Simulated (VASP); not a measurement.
Given:

```
CELL_PARAMETERS angstrom
      0.00000     2.69860     2.69860
      2.69860     0.00000     2.69860
      2.69860     2.69860     0.00000
ATOMIC_POSITIONS crystal
  Cd 0.00000 0.00000 0.00000
  S  0.50000 0.50000 0.50000
```

Level of theory: PBEsol GGA, VASP's PBE PAW potentials (set 64) (plane waves; VASP). Numerical set-up: 400 eV cut-off, 15×15×15 Γ-centred mesh, Gaussian smearing of 0.010 eV, potentials Cd S.

### Question
Give the electronic dielectric tensor ε∞ (DFPT, local fields included).

### Answer

```
9.33  0.00  0.00
0.00  9.33  0.00
0.00  0.00  9.33
```

### Question
Give the Born effective charges.

### Answer

| atom | Z*xx | Z*yy | Z*zz | mean |
|---|---|---|---|---|
| Cd1 | 2.93 | 2.93 | 2.93 | 2.93 |
| S2 | -2.93 | -2.93 | -2.93 | -2.93 |

The structure comes from a computed database's CdS entry (Fm-3m); how it stands against other phases isn't given here. It was relaxed first, which changed the volume by -6 %.
